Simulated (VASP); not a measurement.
BaF2 (fluorite), at 0.96 of the tabulated volume:

```yaml
crystal:
  lattice:
    - [0.00000, 3.05810, 3.05810]
    - [3.05810, 0.00000, 3.05810]
    - [3.05810, 3.05810, 0.00000]
  atoms:
    - { symbol: Ba, position: [0.00000, 0.00000, 0.00000] }
    - { symbol: F, position: [0.25000, 0.25000, 0.25000] }
    - { symbol: F, position: [0.75000, 0.75000, 0.75000] }
```

The lowest empty band near Γ, direction [110], from PBE with spin-orbit coupling in VASP (PAW); its two spin partners are averaged. The gap over the points computed is 6.93 eV, and the next band on that side lies 2.38 eV away at the edge.

Numerical set-up: 520 eV cut-off, 7×7×7 Γ-centred mesh, Gaussian smearing of 0.050 eV, potentials Ba_sv F.

```json
[
 {"distance from the edge in k (1/Å)": "0.025", "distance in energy (meV)": "4.9"},
 {"distance from the edge in k (1/Å)": "0.035", "distance in energy (meV)": "9.6"},
 {"distance from the edge in k (1/Å)": "0.050", "distance in energy (meV)": "19.6"},
 {"distance from the edge in k (1/Å)": "0.070", "distance in energy (meV)": "38.3"}
]
```

Q: Fit E(1 + αE) = ħ²k²/2m* (ħ²/2m0 = 3.810 eV Å²) and predict the row at 0.095 1/Å.

A: The rows don't resolve α, so a parabola serves: the electron mass is m* = 0.487 m0, and so 70.6 meV. The run gave 70.2 meV, -0.4 meV from the fit.

Left out are points under 3 meV from the edge, since the levels carry 0.1 meV, and points farther than half the way to the next band.

The compound is BaF2 in the fluorite structure. The cell was not relaxed at this level.
